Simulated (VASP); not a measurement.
Calculation: PBE GGA, VASP's PBE PAW potentials (set 64) (plane waves; VASP 6.6.1).

Input for VASP

**POSCAR**
```
Ni3Si
1
    3.5050560000     0.0000000000     0.0000000000
    0.0000000000     3.5949610000     0.0000000000
    0.0000000000     0.0000000000     3.6058960000
Si Ni
1 3
Direct
  0.0000000000   0.0000000000   0.0000000000
  0.0000000000   0.5000000000   0.5000000000
  0.5000000000   0.0000000000   0.5000000000
  0.5235490000   0.5000000000   0.0000000000
```

File KPOINTS:
```
Automatic mesh
0
Gamma
8 8 8
0 0 0
```

### INCAR
```
SYSTEM = Ni3Si
PREC = Accurate
ENCUT = 400
EDIFF = 1E-6
NELM = 100
ALGO = Normal
LREAL = .FALSE.
LASPH = .TRUE.
ISMEAR = 1
SIGMA = 0.1
GGA = PE
LMAXMIX = 4
LWAVE = .FALSE.
LCHARG = .FALSE.
ISIF = 2
```

POTCAR, in this order: Si Ni (PBE.64 set). Program: vasp_std.

The run wrote:

**OSZICAR**
```
       N       E                     dE             d eps       ncg     rms          rms(c)
DAV:   1     0.177040612495E+03    0.17704E+03   -0.13309E+04  5258   0.176E+03
DAV:   2    -0.176353979470E+02   -0.19468E+03   -0.18777E+03  5260   0.341E+02
DAV:   3    -0.269623169422E+02   -0.93269E+01   -0.89308E+01  5838   0.980E+01
DAV:   4    -0.271942265071E+02   -0.23191E+00   -0.23087E+00  6157   0.138E+01
DAV:   5    -0.272024578069E+02   -0.82313E-02   -0.82295E-02  6291   0.247E+00    0.185E+01
DAV:   6    -0.275242389935E+02   -0.32178E+00   -0.58187E+01  6011   0.123E+02    0.181E+01
DAV:   7    -0.236119393025E+02    0.39123E+01   -0.17107E+01  5832   0.688E+01    0.366E+00
DAV:   8    -0.236424347529E+02   -0.30495E-01   -0.92406E-01  7370   0.161E+01    0.299E+00
DAV:   9    -0.236049270867E+02    0.37508E-01   -0.29281E-01  7168   0.198E+01    0.198E+00
DAV:  10    -0.235755974722E+02    0.29330E-01   -0.64856E-02  7269   0.814E+00    0.476E-01
DAV:  11    -0.235747878961E+02    0.80958E-03   -0.92586E-03  7494   0.163E+00    0.332E-01
DAV:  12    -0.235741897046E+02    0.59819E-03   -0.26606E-03  7080   0.181E+00    0.147E-01
DAV:  13    -0.235741268570E+02    0.62848E-04   -0.39454E-04  7381   0.553E-01    0.366E-02
DAV:  14    -0.235741217638E+02    0.50933E-05   -0.56871E-05  5797   0.101E-01    0.147E-02
DAV:  15    -0.235741180058E+02    0.37579E-05   -0.57000E-06  6126   0.391E-02    0.574E-03
DAV:  16    -0.235741177214E+02    0.28440E-06   -0.94949E-07  3060   0.133E-02
   1 F= -.23574118E+02 E0= -.23574519E+02  d E =0.120328E-02
```

**OUTCAR**
```
------------------------ aborting loop because EDIFF is reached ----------------------------------------
  FORCE on cell =-STRESS in cart. coord.  units (eV):
  Direction    XX          YY          ZZ          XY          YZ          ZX
  --------------------------------------------------------------------------------------
  Total       -2.1613141     -3.0638908     -3.1233268      0.0000000      0.0000000      0.0000000
  in kB      -76.2124868   -108.0392425   -110.1350778      0.0000000      0.0000000      0.0000000
  external PRESSURE =     -98.1289357 kB  Pullay stress =       0.0000000 kB
  volume of cell :       45.44
      direct lattice vectors                 reciprocal lattice vectors
     3.505056000  0.000000000  0.000000000     0.285302146  0.000000000  0.000000000
     0.000000000  3.594961000  0.000000000     0.000000000  0.278167134  0.000000000
     0.000000000  0.000000000  3.605896000     0.000000000  0.000000000  0.277323583
 POSITION                                       TOTAL-FORCE (eV/Angst)
 -----------------------------------------------------------------------------------
      0.00000      0.00000      0.00000         0.175357      0.000000      0.000000
      0.00000      1.79748      1.80295         0.441050      0.000000      0.000000
      1.75253      0.00000      1.80295        -0.035123      0.000000      0.000000
      1.83507      1.79748      0.00000        -0.581283      0.000000      0.000000
 -----------------------------------------------------------------------------------
    total drift:                                0.000073     -0.000000      0.000011
  FREE ENERGIE OF THE ION-ELECTRON SYSTEM (eV)
  ---------------------------------------------------
  free  energy   TOTEN  =       -23.5741177214 eV

  energy  without entropy=      -23.5753210051  energy(sigma->0) =      -23.57451882
```
(Selected blocks of OUTCAR.)

The compound is Ni3Si in the L1_2 structure. The cell was not relaxed at this level, atoms are displaced from their ideal sites. The run is not spin-polarised, so no magnetic state was tried.
